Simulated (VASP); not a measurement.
# Hf2Se3S3 in VASP: a series of runs, part 2 of 2

VASP 6.6.1.

### Step 3. Molecular dynamics, PBE+D3(BJ)

INCAR reads:

```
ALGO = Normal ; EDIFF = 1E-5
ENCUT = 520 ; GGA = PE
IBRION = 0 ; ISIF = 2
ISMEAR = -1 ; ISYM = 0
IVDW = 12 ; LANGEVIN_GAMMA = 15 15 15
LASPH = T ; LCHARG = T
LREAL = Auto ; LWAVE = F
MDALGO = 3 ; NELM = 80
NELMIN = 4 ; NSW = 40
POTIM = 3.0 ; PREC = Accurate
RANDOM_SEED = 81262 0 0 ; SIGMA = 0.0758
TEBEG = 880.0 ; TEEND = 880.0
```

KPOINTS reads:

```
Automatic mesh
0
Gamma
  1 1 1
  0.25 0.25 0.25
```

POSCAR reads:

```
Hf2Se3S3
1.0
    7.3673110000     -0.0439010000     -0.0180960000
   -0.0439010000      7.5102110000     -0.0415870000
   -0.0180960000     -0.0415870000      7.3739650000
Hf Se S
4 6 6
Direct
    0.0762232238      0.6106539630      0.9750978870
    0.4794718344      0.7212552502      0.5358311141
    0.4388584632      0.8426397234      0.0228669504
    0.8506382747      0.2671779540      0.2102493350
    0.5924190772      0.1240513861      0.9454744223
    0.2015954527      0.3127891923      0.0512722896
    0.6753562379      0.9350291716      0.3636734354
    0.7149084478      0.7435988634      0.8020056061
    0.4474440297      0.3679565004      0.3983029738
    0.0105326531      0.1934471301      0.4987861009
    0.2908248066      0.6527590371      0.2546657092
    0.2232558599      0.8283419651      0.7194935288
    0.4493601174      0.5245532544      0.8427454709
    0.2512654917      0.3191302365      0.5938341212
    0.8444382500      0.5749973916      0.2112779848
    0.1337871956      0.9311680059      0.1897408314
```

Potentials or basis: VASP PAW PBE potentials, release 64 (Hf_pv, Se, S).

Run with:

```
$ cat potpaw_PBE.64/Hf_pv/POTCAR potpaw_PBE.64/Se/POTCAR potpaw_PBE.64/S/POTCAR > POTCAR
$ mpirun -np 1 vasp_std > vasp.out
```

OUTCAR:

```text
EDIFF = 1E-5
   ENCUT = 520
   GGA = PE
   IBRION = 0
   ISIF = 2
   ISMEAR = -1
   ISYM = 0
   IVDW = 12
   LASPH = T
   LREAL = Auto
   NELM = 80
   NELMIN = 4
   NSW = 40
   POTIM = 3.0
   PREC = Accurate
   TEBEG = 880.0
 IVDW          = 12

 ion  position               nearest neighbor table
   1  0.076  0.611  0.975-  15 2.46   6 2.50  11 2.61  12 2.73  16 2.89  13 3.00   8 3.13   3 3.19
                             4 3.53
   2  0.479  0.721  0.536-  12 2.47   7 2.51  11 2.54   8 2.62  13 2.73   9 2.84   3 3.71
   3  0.439  0.843  0.023-   5 2.46  11 2.49  16 2.66   8 2.72  13 2.72  12 2.74   7 3.12   1 3.19
                             2 3.71
   4  0.851  0.267  0.210-  15 2.31  10 2.50   6 2.86   5 2.91   7 3.03  16 3.30   1 3.53
   5  0.592  0.124  0.945-   3 2.46   4 2.91
   6  0.202  0.313  0.051-   1 2.50   4 2.86
   7  0.675  0.935  0.364-   2 2.51   4 3.03   3 3.12
   8  0.715  0.744  0.802-  13 2.56   2 2.62   3 2.72   1 3.13
   9  0.447  0.368  0.398-  14 2.08  11 2.67   2 2.84
  10  0.011  0.193  0.499-  14 2.11   4 2.50
  11  0.291  0.653  0.255-  16 2.45   3 2.49   2 2.54   1 2.61   9 2.67
  12  0.223  0.828  0.719-   2 2.47   1 2.73   3 2.74
  13  0.449  0.525  0.843-   8 2.56   3 2.72   2 2.73  14 2.78   1 3.00
  14  0.251  0.319  0.594-   9 2.08  10 2.11  13 2.78
  15  0.844  0.575  0.211-   4 2.31   1 2.46
  16  0.134  0.931  0.190-  11 2.45   3 2.66   1 2.89   4 3.30

IMPORTANT INFORMATION: All symmetrisations will be switched off!
NOSYMM: (Re-)initialisation of all symmetry stuff for point group C_1.

[... 149 lines left out ...]
------------------------ aborting loop because EDIFF is reached ----------------------------------------

 Edisp (eV)   -4.99465

 E8    (eV) :    -2.1486
[... 173 lines left out ...]
  ENERGY OF THE ELECTRON-ION-THERMOSTAT SYSTEM (eV)
  ---------------------------------------------------
% ion-electron   TOTEN  =       -99.349146  see above
  kinetic energy EKIN   =         1.817022
  kin. lattice  EKIN_LAT=         0.000000  (temperature  878.56 K)
  nose potential ES     =         0.000000
  nose kinetic   EPS    =         0.000000
  ---------------------------------------------------
  total energy   ETOTAL =       -97.532124 eV

[... ionic steps 4 to 37 ...]

--------------------------------------- Ionic step       38  -------------------------------------------

 number of electron     111.9999998 magnetization

------------------------ aborting loop because EDIFF is reached ----------------------------------------
[... 123 lines left out ...]
--------------------------------------- Ionic step       40  -------------------------------------------

 number of electron     112.0000004 magnetization

 Free energy of the ion-electron system (eV)
  ---------------------------------------------------
  ext. energy  EPLUGINS =         0.00000000
  ---------------------------------------------------
  free energy    TOTEN  =       -96.85174434 eV

  energy without entropy =      -96.83998301  energy(sigma->0) =      -96.84586368

 E-fermi :   3.2849     XC(G=0):  -9.0995

 val. band max:        2.8880184080   @ k =   0.2500   0.2500   0.2500
 cond. band min:       3.6705739508   @ k =   0.2500   0.2500   0.2500
 fundamental gap:      0.7825555428
 Fermi energy:         3.2849096592

 k-point     1 :       0.2500    0.2500    0.2500
  band No.  band energies     occupation
      1     -28.8614      2.00000
      2     -28.7850      2.00000
      3     -28.6669      2.00000
      4     -28.6576      2.00000
      5     -28.6443      2.00000
      6     -28.4682      2.00000
[... 112 lines left out ...]
  ENERGY OF THE ELECTRON-ION-THERMOSTAT SYSTEM (eV)
  ---------------------------------------------------
% ion-electron   TOTEN  =      -101.826780  see above
  kinetic energy EKIN   =         2.639235
  kin. lattice  EKIN_LAT=         0.000000  (temperature 1276.12 K)
  nose potential ES     =         0.000000
  nose kinetic   EPS    =         0.000000
  ---------------------------------------------------
  total energy   ETOTAL =       -99.187545 eV
```

CONTCAR:

```text
Hf2Se3S3
   1.00000000000000
     7.3673109999999999   -0.0439010000000000   -0.0180960000000000
    -0.0439010000000000    7.5102110000000000   -0.0415870000000000
    -0.0180960000000000   -0.0415870000000000    7.3739650000000001
  Hf              Se              S
     4     6     6
Direct
     0.0626289423522417    0.6459463629912351    0.9933687594175926
     0.4770588902157661    0.6995155355691187    0.5424931665392104
     0.4608806599572847    0.8504779634834312    0.0328326167065624
     0.8445097989835618    0.2591505476286431    0.1966106551721891
     0.6305020554034425    0.1481443516646426    0.9430434174619564
     0.1140156645907819    0.2862280295176595   -0.0052644690332826
[... 8 lines left out ...]
     0.7882730154438390    0.5789220288446900    0.2034756071638116
     0.1623588043761215    0.8966687384572986    0.1706272442677309

 -0.10498681E-02  0.41052795E-02  0.17488633E-02
 -0.18506416E-02 -0.15814129E-02  0.22615175E-02
  0.50709077E-02 -0.10858082E-04  0.77553226E-03
 -0.51710657E-03  0.30263741E-02 -0.50632085E-03
 -0.23553474E-02 -0.63307772E-02 -0.47291849E-02
 -0.53254885E-02 -0.22097047E-02 -0.84739220E-02
[... 8 lines left out ...]
  0.12397168E-01 -0.23889839E-02  0.23895297E-02
  0.46388354E-03 -0.94050953E-03 -0.29094135E-02

           1
   3.00000000000000
  0.10000000E+01  0.00000000E+00  0.00000000E+00  0.00000000E+00
  0.62212981E-01  0.64758780E+00  0.99408850E+00
  0.47630379E+00  0.69888448E+00  0.54340782E+00
  0.46294640E+00  0.85048748E+00  0.33153255E-01
  0.84430593E+00  0.26035715E+00  0.19641097E+00
  0.62952301E+00  0.14559901E+00  0.94110265E+00
  0.11183316E+00  0.28531344E+00  0.99127751E+00
[... 40 lines left out ...]
  0.00000000E+00  0.00000000E+00  0.00000000E+00
  0.00000000E+00  0.00000000E+00  0.00000000E+00
```

Wall time 26 min (1 thread of Intel Xeon Platinum 8375C at 2.90GHz (Ice Lake), shared host); peak memory 0.52 GiB.

What came out:

```
Dispersion energy per atom : -0.311 eV
```

Caveat: the k points lie up to 0.85 Å⁻¹ apart; spin-orbit coupling is left out, which moves the levels of the heavy elements.
